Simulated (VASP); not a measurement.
These are vdW-DF-cx, VASP's PBE PAW potentials (set 64) (plane waves; VASP 6.6.1) values and carry that method's errors.

Input for VASP

KPOINTS:
```
K-points
0
gamma
 12 12 7
0 0 0
```

### INCAR
```
SYSTEM = Mg
PREC = Accurate; ENCUT = 520; LREAL = .False.
LASPH = .True.
EDIFF = 1E-6; NELM = 100; ALGO = Normal
ISMEAR = 1; SIGMA = 0.1
GGA = CX; LUSE_VDW = .True.; AGGAC = 0.0
IBRION = 2; NSW = 60; ISIF = 3
EDIFFG = -0.01
LWAVE = .False.; LCHARG = .False.
```

POSCAR:
```
Mg
1
    1.6050000000    -2.7799420000     0.0000000000
    1.6050000000     2.7799420000     0.0000000000
    0.0000000000     0.0000000000     5.2100000000
Mg
2
Direct
  0.3333330000   0.6666670000   0.2500000000
  0.6666670000   0.3333330000   0.7500000000
```

POTCAR, in this order: Mg (PBE.64 set). Program: vasp_std.

Output

**OSZICAR**
```
       N       E                     dE             d eps       ncg     rms          rms(c)
DAV:   1     0.239687997136E+01    0.23969E+01   -0.12697E+03   918   0.464E+02
DAV:   2    -0.290564758453E+00   -0.26874E+01   -0.24002E+01  1236   0.275E+01
DAV:   3    -0.312498121635E+00   -0.21933E-01   -0.21883E-01  1296   0.311E+00
DAV:   4    -0.312551922410E+00   -0.53801E-04   -0.53801E-04  1248   0.133E-01
DAV:   5    -0.312552305796E+00   -0.38339E-06   -0.38338E-06  1338   0.854E-03    0.974E-01
DAV:   6    -0.324031660248E+00   -0.11479E-01   -0.23729E-03  1158   0.446E-01    0.639E-01
DAV:   7    -0.331907998821E+00   -0.78763E-02   -0.87572E-03   990   0.927E-01    0.378E-02
DAV:   8    -0.331925324970E+00   -0.17326E-04   -0.37957E-05  1218   0.520E-02    0.897E-03
DAV:   9    -0.331928026592E+00   -0.27016E-05   -0.26410E-06  1326   0.148E-02    0.127E-03
DAV:  10    -0.331928113994E+00   -0.87402E-07   -0.58050E-08   774   0.249E-03
   1 F= -.33192811E+00 E0= -.33163704E+00  d E =-.331928E+00
       N       E                     dE             d eps       ncg     rms          rms(c)
DAV:   1    -0.335085506991E+00   -0.31575E-02   -0.99081E-03  1218   0.607E-01    0.332E-02
DAV:   2    -0.335097365020E+00   -0.11858E-04   -0.38886E-05  1062   0.454E-02    0.217E-02
DAV:   3    -0.335105848886E+00   -0.84839E-05   -0.12284E-05  1182   0.322E-02    0.111E-03
DAV:   4    -0.335105461847E+00    0.38704E-06   -0.41841E-08   654   0.195E-03
   2 F= -.33510546E+00 E0= -.33507774E+00  d E =-.317735E-02
       N       E                     dE             d eps       ncg     rms          rms(c)
DAV:   1    -0.335609284253E+00   -0.50344E-03   -0.28354E-03  1218   0.327E-01    0.157E-02
DAV:   2    -0.335613181789E+00   -0.38975E-05   -0.11117E-05  1056   0.245E-02    0.103E-02
DAV:   3    -0.335616532033E+00   -0.33502E-05   -0.34618E-06  1158   0.173E-02    0.574E-04
DAV:   4    -0.335616336465E+00    0.19557E-06   -0.11011E-08   564   0.101E-03
   3 F= -.33561634E+00 E0= -.33569962E+00  d E =-.368822E-02
       N       E                     dE             d eps       ncg     rms          rms(c)
DAV:   1    -0.335616872806E+00   -0.34077E-06   -0.89074E-06  1248   0.182E-02    0.902E-04
DAV:   2    -0.335616943322E+00   -0.70516E-07   -0.33677E-08   588   0.136E-03
   4 F= -.33561694E+00 E0= -.33570406E+00  d E =-.368883E-02
       N       E                     dE             d eps       ncg     rms          rms(c)
DAV:   1    -0.335844136717E+00   -0.22726E-03   -0.87442E-04  1230   0.159E-01    0.943E-03
DAV:   2    -0.335844402885E+00   -0.26617E-06   -0.42618E-06  1032   0.160E-02
   5 F= -.33584440E+00 E0= -.33597701E+00  d E =-.227460E-03
       N       E                     dE             d eps       ncg     rms          rms(c)
DAV:   1    -0.335905625109E+00   -0.61488E-04   -0.78619E-04  1236   0.154E-01    0.108E-02
DAV:   2    -0.335905656983E+00   -0.31873E-07   -0.37381E-06  1026   0.149E-02
   6 F= -.33590566E+00 E0= -.33605921E+00  d E =-.288714E-03
```

**OUTCAR**
```
------------------------ aborting loop because EDIFF is reached ----------------------------------------
  FORCE on cell =-STRESS in cart. coord.  units (eV):
  Direction    XX          YY          ZZ          XY          YZ          ZX
  --------------------------------------------------------------------------------------
  Total        0.0039118      0.0039118      0.0051546      0.0000000      0.0000000     -0.0000000
  in kB        0.1375158      0.1375158      0.1812073      0.0000000      0.0000000     -0.0000000
  external PRESSURE =       0.1520796 kB  Pullay stress =       0.0000000 kB
  volume of cell :       45.58
      direct lattice vectors                 reciprocal lattice vectors
     1.604075640 -2.778340960  0.000000000     0.311705999 -0.179963513  0.000000000
     1.604075640  2.778340960  0.000000000     0.311705999  0.179963513 -0.000000000
     0.000000000  0.000000000  5.113204155    -0.000000000  0.000000000  0.195572085
 POSITION                                       TOTAL-FORCE (eV/Angst)
 -----------------------------------------------------------------------------------
      1.60408      0.92612      1.27830        -0.000000      0.000000      0.000000
      1.60408     -0.92612      3.83490         0.000000     -0.000000      0.000000
 -----------------------------------------------------------------------------------
    total drift:                                0.000001     -0.000006      0.000001
  FREE ENERGIE OF THE ION-ELECTRON SYSTEM (eV)
  ---------------------------------------------------
  free  energy   TOTEN  =        -0.3359056570 eV

  energy  without entropy=       -0.3363663111  energy(sigma->0) =       -0.33605921

 reached required accuracy - stopping structural energy minimisation
```
(Selected blocks of OUTCAR.)

CONTCAR:
```
Mg
   1.00000000000000
     1.6040756397666505   -2.7783409602862226    0.0000000000000000
     1.6040756397666505    2.7783409602862226    0.0000000000000000
     0.0000000000000000    0.0000000000000000    5.1132041553468710
  Mg
     2
Direct
     0.3333330000000032    0.6666669999999968    0.2500000000000000
     0.6666669999999968    0.3333330000000032    0.7500000000000000
```

The compound is Mg in the hcp structure. This run relaxes it on one k-mesh (12×12×7) with 0.1 eV smearing. The c/a ratio of hcp Mg is soft and sensitive to both, and neither was converged here, so the shortening of c from 5.21 to 5.11 Å shouldn't be read as the functional's own result. Symmetry was kept, so distortions that lower it aren't found.
